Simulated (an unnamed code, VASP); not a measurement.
# Cross-check of TiClO (TiClO monolayer) between VASP and the unnamed code, part 3 of 3

Wanted: the spread between two codes on one cell, functional and k mesh. The cell is taken from a series of runs on this material, whose earlier steps may have relaxed, scaled, displaced or heated it; both programs get it as it stands.

VASP 6.6.1 and the unnamed code.

So far: Set-up; the unnamed code: single point, PBEsol, DFT+U, pair 1; VASP: single point, PBEsol, DFT+U, pair 1; Differences; the unnamed code: single point, PBEsol, DFT+U, pair 2.

## 6. VASP: single point, PBEsol, DFT+U, pair 2

Level of this step: PBEsol, DFT+U (Ti d 2.1 eV), spin-polarised from an antiferromagnetic start; plane waves and PAW (Ti_sv, Cl, O) (VASP).

The same cell, functional, mesh and smearing now go to VASP, with its own data sets.

INCAR reads:

```
SYSTEM = TiClO
PREC = Accurate
ENCUT = 520
EDIFF = 1E-06
NELM = 200
ISMEAR = -1
SIGMA = 0.04
LREAL = .FALSE.
ALGO = Normal
GGA = PS
NBANDS = 68
ISPIN = 2
MAGMOM = 0.62 -0.62 0.62 -0.62 0 -0 0 -0 -0.02 0.02 -0.02 0.02
LDAU = .TRUE.
LDAUTYPE = 2
LDAUL = 2 -1 -1
LDAUU = 2.1 0 0
LDAUJ = 0 0 0
LDAUPRINT = 1
LASPH = .TRUE.
LMAXMIX = 4
LORBIT = 11
LWAVE = .FALSE.
LCHARG = .FALSE.
ISIF = 2
GGA_COMPAT = .FALSE.
KPAR = 2
```

POSCAR reads:

```
TiClO
1.0
    6.5572000000      0.0000000000      0.0000000000
    0.0000000000      3.7900000000      0.0000000000
    0.0000000000      0.0000000000     20.1392000000
Ti Cl O
4 4 4
Direct
    1.0000000000      0.5000000000      0.5486440000
    0.5000000000      0.5000000000      0.5486440000
    0.2500000000      0.0000000000      0.4513560000
    0.7500000000      0.0000000000      0.4513560000
    0.2500000000      0.5000000000      0.6275920000
    0.7500000000      0.5000000000      0.6275920000
    1.0000000000      0.0000000000      0.3724080000
    0.5000000000      0.0000000000      0.3724080000
    0.2500000000      0.5000000000      0.4740830000
    0.7500000000      0.5000000000      0.4740830000
    1.0000000000      0.0000000000      0.5259170000
    0.5000000000      0.0000000000      0.5259170000
```

KPOINTS reads:

```
Automatic mesh
0
Gamma
4 7 1
0 0 0
```

Potentials, in the order of the species: Ti_sv, Cl and O (PBE family, release 64).

Started as:

```
$ mpirun -np 2 vasp_std
```

Numbers of over 12 decimals in the logs are rounded to 6 here.

What it wrote:

```text
[banner, memory and clock lines left out]
running    2 mpi-ranks, on    1 nodes
[...]
[... a notice as in an earlier step ...]

 LDA part: xc-table for (Slater+PW92), standard interpolation
 POSCAR, INCAR and KPOINTS ok, starting setup
[...]
entering main loop
       N       E                     dE             d eps       ncg     rms          rms(c)
DAV:   1     0.122351641015E+04    0.12235E+04   -0.47318E+04  3696   0.132E+03
DAV:   2     0.848460621548E+02   -0.11387E+04   -0.11021E+04  4188   0.389E+02
DAV:   3    -0.846988649626E+02   -0.16954E+03   -0.16793E+03  4296   0.154E+02
DAV:   4    -0.100212061719E+03   -0.15513E+02   -0.15455E+02  5336   0.436E+01
[...]
DAV:  27    -0.846577120402E+02   -0.48431E-05   -0.22960E-07  2432   0.788E-04    0.176E-04
DAV:  28    -0.846577139642E+02   -0.19241E-05   -0.12668E-07  2416   0.653E-04    0.144E-04
DAV:  29    -0.846577145562E+02   -0.59192E-06   -0.63865E-08  2280   0.468E-04
   1 F= -.84657715E+02 E0= -.84657710E+02  d E =-.824350E-05  mag=     0.0000
```

OUTCAR, selected parts (step 6):

```text
  Total       10.4747360      3.3454178     11.4154187      0.0000000      0.0000000     -0.0007323
  in kB       33.5315643     10.7093000     36.5428633      0.0000000      0.0000000     -0.0023441
  external PRESSURE =      26.9279092 kB  Pullay stress =       0.0000000 kB

 POSITION                                       TOTAL-FORCE (eV/Angst)
 -----------------------------------------------------------------------------------
      0.00000      1.89500     11.04925        -0.021032      0.000000     -1.682877
      3.27860      1.89500     11.04925        -0.021032      0.000000     -1.682877
      1.63930      0.00000      9.08995         0.021032     -0.000000      1.682877
      4.91790      0.00000      9.08995         0.021032     -0.000000      1.682877
      1.63930      1.89500     12.63920         0.004451     -0.000000      1.827219
      4.91790      1.89500     12.63920         0.004451     -0.000000      1.827219
      0.00000      0.00000      7.50000        -0.004451     -0.000000     -1.827219
      3.27860      0.00000      7.50000        -0.004451      0.000000     -1.827219
      1.63930      1.89500      9.54765        -0.017158      0.000000      0.287530
      4.91790      1.89500      9.54765        -0.017158      0.000000      0.287530
      0.00000      0.00000     10.59155         0.017158     -0.000000     -0.287530
      3.27860      0.00000     10.59155         0.017158     -0.000000     -0.287530
 -----------------------------------------------------------------------------------
    total drift:                                0.000000      0.000000      0.000000

  FREE ENERGIE OF THE ION-ELECTRON SYSTEM (eV)
  ---------------------------------------------------
  free  energy   TOTEN  =       -84.6577145562 eV

  energy  without entropy=      -84.6577063127  energy(sigma->0) =      -84.65771043

 magnetization (x)
# of ion       s       p       d       tot
------------------------------------------
    1        0.004   0.006   0.796   0.806
    2       -0.004  -0.006  -0.796  -0.806
    3        0.004   0.006   0.796   0.806
    4       -0.004  -0.006  -0.796  -0.806
    5        0.000   0.001   0.000   0.001
    6       -0.000  -0.001   0.000  -0.001
    7        0.000   0.001   0.000   0.001
    8       -0.000  -0.001   0.000  -0.001
    9       -0.001  -0.020   0.000  -0.021
   10        0.001   0.020   0.000   0.021
   11       -0.001  -0.020   0.000  -0.021
   12        0.001   0.020   0.000   0.021
--------------------------------------------------
tot          0.000   0.000  -0.000  -0.000

[... 1 part as in an earlier step ...]

[... 2 further parts left out ...]
[key lines of the parts left out:]
E-fermi :  -0.5485
```

## 7. Comparison

The two programs side by side:

| quantity | unnamed code | VASP | difference |
| --- | --- | --- | --- |
| moment on Ti1 (μB) | 0.62 | 0.81 | -0.19 |
| moment on Ti2 (μB) | -0.62 | -0.81 | +0.19 |
| moment on Ti3 (μB) | 0.62 | 0.81 | -0.19 |
| moment on Ti4 (μB) | -0.62 | -0.81 | +0.19 |

Where the cell holds vacuum, a pressure given here is an average over it and none of the material.

## 8. The unnamed code: single point, PBEsol, DFT+U, pair 3

With cell and atoms fixed, the geometry can't cause a difference; cores, projectors, grids and the points listed under the comparison can.

The cell is taken from a series of runs on this material, whose earlier steps may have relaxed, scaled, displaced or heated it; both programs get it as it stands.

input.yaml reads:

```yaml
crystal:
  lattice:
    - [6.5572, 0.0, 0.0]
    - [0.0, 3.79, 0.0]
    - [0.0, 0.0, 20.1392]
  atoms:
    - { symbol: Ti, position: [0.0, 0.5, 0.548644], spin: 1.0 }
    - { symbol: Ti, position: [0.5, 0.5, 0.548644], spin: 1.0 }
    - { symbol: Ti, position: [0.25, 0.0, 0.451356], spin: 1.0 }
    - { symbol: Ti, position: [0.75, 0.0, 0.451356], spin: -1.0 }
    - { symbol: Cl, position: [0.25, 0.5, 0.627592] }
    - { symbol: Cl, position: [0.75, 0.5, 0.627592] }
    - { symbol: O, position: [0.25, 0.5, 0.474083] }
    - { symbol: O, position: [0.75, 0.5, 0.474083] }
    - { symbol: O, position: [0.0, 0.0, 0.525917] }
    - { symbol: O, position: [0.5, 0.0, 0.525917] }
    - { symbol: Cl, position: [0.0, 0.0, 0.372408] }
    - { symbol: Cl, position: [0.5, 0.0, 0.372408] }
magnetization:
  spin_polarized: true
kpoints:
  mp_grid: { grid: [4, 7, 1] }
hamiltonian:
  xc: pbesol
  hubbard:
    sites:
      - { species: Ti, l: d, u_eff: 2.1 }
      - { site: 0, l: d, u_eff: 2.1, starting_ns: [{ spin: up, occupation_matrix: ti1_major }, { spin: down, occupation_matrix: ti1_minor }] }
      - { site: 1, l: d, u_eff: 2.1, starting_ns: [{ spin: up, occupation_matrix: ti1_major }, { spin: down, occupation_matrix: ti1_minor }] }
      - { site: 2, l: d, u_eff: 2.1, starting_ns: [{ spin: up, occupation_matrix: ti2_major }, { spin: down, occupation_matrix: ti2_minor }] }
      - { site: 3, l: d, u_eff: 2.1, starting_ns: [{ spin: up, occupation_matrix: ti2_minor }, { spin: down, occupation_matrix: ti2_major }] }
    projectors: ortho-atomic
    occupation_matrices:
      ti1_major:
        matrix:
          - [0.812, 0.0, 0.0, -0.302, 0.0]
          - [0.0, 0.225, 0.0, 0.0, 0.0]
          - [0.0, 0.0, 0.143, 0.0, 0.0]
          - [-0.302, 0.0, 0.0, 0.43, 0.0]
          - [0.0, 0.0, 0.0, 0.0, 0.127]
      ti1_minor:
        matrix:
          - [0.105, 0.0, 0.0, 0.065, 0.0]
          - [0.0, 0.206, 0.0, 0.0, 0.0]
          - [0.0, 0.0, 0.122, 0.0, 0.0]
          - [0.065, 0.0, 0.0, 0.201, 0.0]
          - [0.0, 0.0, 0.0, 0.0, 0.114]
      ti2_major:
        matrix:
          - [0.812, 0.0, 0.0, -0.302, 0.0]
          - [0.0, 0.225, 0.0, 0.0, 0.0]
          - [0.0, 0.0, 0.143, 0.0, 0.0]
          - [-0.302, 0.0, 0.0, 0.43, 0.0]
          - [0.0, 0.0, 0.0, 0.0, 0.127]
      ti2_minor:
        matrix:
          - [0.105, 0.0, 0.0, 0.065, 0.0]
          - [0.0, 0.206, 0.0, 0.0, 0.0]
          - [0.0, 0.0, 0.122, 0.0, 0.0]
          - [0.065, 0.0, 0.0, 0.201, 0.0]
          - [0.0, 0.0, 0.0, 0.0, 0.114]
scf:
  occupations: { method: fermi_dirac, width: 0.04 }
output:
  eigenvalues: true
```

Started as:

```
$ dft run input.yaml --threads 4 --pin off --max-ram 8192MiB --backend cpu --events-out ev --progress --plain --runs-dir out
```

What it wrote:

```text
[...]
Crystal: 12 atoms, lattice volume = 500.495 Å³
Basis set: ecut = 420 eV, 9779 PW (Γ)
Bands: 64, of which v1, the nominal top of the filled ones, is band 50 counted from 1 (49 counted from 0)
Symmetry: 4 space group operations
[...]
k-points: 12 of 28
[...]
Starting moments: Σ|m| = 4 μB on 4 of 12 sites
[...]
k-point 1 ↑: bands = [... 46 lower, -3.2595, -3.0134, -0.9470, -0.4792, 0.1440, 1.2281, 1.2990, 1.4045, ... 10 higher]
  k-point 2 ↑: bands = [... 46 lower, -3.3409, -3.1315, -0.9724, -0.5124, 0.1515, 1.3301, 1.4491, 1.8232, ... 10 higher]
  k-point 11 ↓: bands = [... 46 lower, -3.5104, -3.5053, -0.2757, 1.7908, 2.0837, 2.2003, 2.2640, 2.3540, ... 10 higher]
Occupation matrices written to <dir>
[key lines of the parts left out:]
SCF converged after 14 iterations
Magnetization: 2.0000 μB (51.0000 up, 49.0000 down)
Free energy (F): -16393.486244 eV
Fermi energy:    0.572677 eV
```

Wall time 31 s (4 threads of Arm Neoverse V1, shared host); peak memory 1.4 GiB.

## 9. VASP: single point, PBEsol, DFT+U, pair 3

The same cell, functional, mesh and smearing now go to VASP, with its own data sets.

INCAR: that of step 6 with these lines changed.

```diff
@@ -10,5 +10,5 @@
 GGA = PS
-NBANDS = 68
+NBANDS = 69
 ISPIN = 2
-MAGMOM = 0.62 -0.62 0.62 -0.62 0 -0 0 -0 -0.02 0.02 -0.02 0.02
+MAGMOM = 0.66 0.66 0.62 -0.62 0.01 0.01 -0 -0 -0.01 0.03 -0.02 -0.02
 LDAU = .TRUE.
```

POSCAR is that of step 6.

KPOINTS is that of step 6.

Started as:

```
$ mpirun -np 2 vasp_std
```

What it wrote:

```text
[... set-up lines as in an earlier step ...]
 entering main loop
       N       E                     dE             d eps       ncg     rms          rms(c)
DAV:   1     0.122101004054E+04    0.12210E+04   -0.46921E+04  3744   0.130E+03
DAV:   2     0.852233234330E+02   -0.11358E+04   -0.10968E+04  4215   0.384E+02
DAV:   3    -0.846594013153E+02   -0.16988E+03   -0.16809E+03  4353   0.152E+02
DAV:   4    -0.100208716305E+03   -0.15549E+02   -0.15488E+02  5432   0.431E+01
[...]
DAV:  29    -0.845181431033E+02   -0.12840E-05   -0.54518E-08  2395   0.571E-04    0.264E-04
DAV:  30    -0.845181446144E+02   -0.15111E-05   -0.49573E-08  2502   0.542E-04    0.996E-05
DAV:  31    -0.845181454888E+02   -0.87441E-06   -0.52799E-08  2496   0.409E-04
   1 F= -.84518145E+02 E0= -.84518017E+02  d E =-.257664E-03  mag=     2.0000
```

Hardware: 2 MPI ranks of AMD EPYC 9R45 (Zen 5), shared host.

Parts of OUTCAR (step 9):

```text
  Total       12.8772090      3.5844521     10.6362498      0.0000000      0.0000000      0.0000000
  in kB       41.2223240     11.4744931     34.0485996      0.0000000      0.0000000      0.0000000
  external PRESSURE =      28.9151389 kB  Pullay stress =       0.0000000 kB

 POSITION                                       TOTAL-FORCE (eV/Angst)
 -----------------------------------------------------------------------------------
      0.00000      1.89500     11.04925        -0.019114      0.000000     -1.661119
      3.27860      1.89500     11.04925         0.019114      0.000000     -1.661119
      1.63930      0.00000      9.08995         0.000000      0.000000      1.702469
      4.91790      0.00000      9.08995         0.000000      0.000000      1.713586
      1.63930      1.89500     12.63920         0.000000      0.000000      1.695215
      4.91790      1.89500     12.63920         0.000000      0.000000      1.701673
      0.00000      0.00000      7.50000        -0.003068      0.000000     -1.831623
      3.27860      0.00000      7.50000         0.003068      0.000000     -1.831623
      1.63930      1.89500      9.54765         0.000000      0.000000      0.414832
      4.91790      1.89500      9.54765         0.000000      0.000000      0.374570
      0.00000      0.00000     10.59155         0.013114      0.000000     -0.308430
      3.27860      0.00000     10.59155        -0.013114      0.000000     -0.308430
 -----------------------------------------------------------------------------------
    total drift:                               -0.000000      0.000000      0.000150

  FREE ENERGIE OF THE ION-ELECTRON SYSTEM (eV)
  ---------------------------------------------------
  free  energy   TOTEN  =       -84.5181454888 eV

  energy  without entropy=      -84.5178878251  energy(sigma->0) =      -84.51801666

 magnetization (x)
# of ion       s       p       d       tot
------------------------------------------
    1        0.008   0.007   0.865   0.880
    2        0.008   0.007   0.865   0.880
    3        0.004   0.006   0.803   0.812
    4       -0.004  -0.006  -0.788  -0.798
    5       -0.001  -0.001   0.000  -0.001
    6       -0.001  -0.002   0.000  -0.003
    7       -0.000  -0.000   0.000  -0.000
    8       -0.000  -0.000   0.000  -0.000
    9       -0.001  -0.010   0.000  -0.011
   10        0.001   0.029   0.000   0.030
   11       -0.001  -0.023   0.000  -0.024
   12       -0.001  -0.023   0.000  -0.024
--------------------------------------------------
tot          0.013  -0.017   1.744   1.740

[... 1 part as in an earlier step ...]

[... 2 further parts left out ...]
[key lines of the parts left out:]
E-fermi :  -0.3601
```

## 10. Side by side

Both answers:

```
          quantity  unnamed  VASP  difference
 total moment (μB)    2.00   2.00        0.00
moment on Ti1 (μB)    0.67   0.88       -0.21
moment on Ti2 (μB)    0.67   0.88       -0.21
moment on Ti3 (μB)    0.62   0.81       -0.19
moment on Ti4 (μB)   -0.61  -0.80       +0.18
```

Where the cell holds vacuum, a pressure given here is an average over it and none of the material.

## 11. What came out

| Item | Value |
| --- | --- |
| difference in total moment (single point, PBEsol, DFT+U, pair 1) | 0 μB |
| difference in moment on Ti1 (single point, PBEsol, DFT+U, pair 2) | -0.19 μB |
| difference in total moment (single point, PBEsol, DFT+U, pair 3) | 0 μB |

**Reading.** The difference in total moment is 0 μB (single point, PBEsol, DFT+U, pair 1). Pairs 1 and 2 hold one cell, so they aren't independent. How closely two codes agree says nothing of how well the functional describes the real material.

[Lines on the potential files, build, host, timing and source positions are cut from VASP's logs without a mark.]

[Logs are printed without paths, hosts, clocks, repeated set-up lines and the standing remarks that a program may print on its own settings, such as how far it seeks lower states.]

[Hosts, paths, dates, database ids (printed as entryN), source tags and the programs' standing remarks are cut or masked in the printed files.]

[VASP runs that did not converge can be left out without a line of their own.]
